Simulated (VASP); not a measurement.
A cell of MnAs (NiAs type) near equilibrium:

```xyz
4
Lattice="1.8231 -3.1578 0.0000 1.8231 3.1578 0.0000 0.0000 0.0000 5.4966" Properties=species:S:1:pos:R:3 pbc="T T T"
Mn     0.0000     0.0000     2.7483
Mn     0.0000     0.0000     0.0000
As     1.8231     1.0526     1.3741
As     1.8231    -1.0526     4.1224
```
Starting moments (μB, in the order of the record's atoms Mn Mn As As): 2.9 2.9 -0.1 -0.1.

Computed with PBE GGA, VASP's PBE PAW potentials (set 64) (plane waves; VASP).

```json
[
 {"run": "as it is", "ΔE (meV/atom)": "0.0", "σxx": "0.11", "σyy": "0.11", "σzz": "0.07", "largest shear component, with its sign (GPa)": "0.00", "largest force (eV/Å)": "0.000", "moment (μB)": "5.58"},
 {"run": "after one change", "ΔE (meV/atom)": "8.5", "σxx": "4.15", "σyy": "4.15", "σzz": "3.29", "largest shear component, with its sign (GPa)": "0.00", "largest force (eV/Å)": "0.000", "moment (μB)": "5.29"}
]
```
Stress is in GPa, positive when the cell is compressed.

Task: Name the change that produced these shifts.
A. biaxial strain of -2.0 % in the xy plane
B. biaxial strain of +3.0 % in the xy plane
C. atom 2 (Mn) moved by 0.200 Å along z
D. isotropic strain of -1.0 %

Result: A, biaxial strain of -2.0 % in the xy plane

The compound is MnAs in the NiAs type structure. The spin order is the one that the start imposed; others were not tried in this run.
